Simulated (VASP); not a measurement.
Level of theory: r2SCAN meta-GGA, VASP's PBE PAW potentials (set 64) (plane waves; VASP). For the first row: Settings: 520 eV cut-off, 14×14×10 Γ-centred mesh, first-order Methfessel-Paxton smearing of 0.10 eV, potentials Co Pt.

```json
[
 {"system": "CoPt (L1_0)", "energy (eV/atom)": "-32.5076"},
 {"system": "Co (hcp)", "energy (eV/atom)": "-13.2054"},
 {"system": "Pt (fcc)", "energy (eV/atom)": "-51.4973"}
]
```

The references are the elements' solids at the same level; no temperature or zero-point terms are added.  Spin-orbit coupling is left out, and its effect on the formation energy isn't tested here.

Q: What is the formation energy per atom of CoPt?

A: The references average (1×(-13.2054) + 1×(-51.4973))/2 = -32.3514 eV, so the formation energy is -32.5076 − (-32.3514) = -0.156 eV/atom.
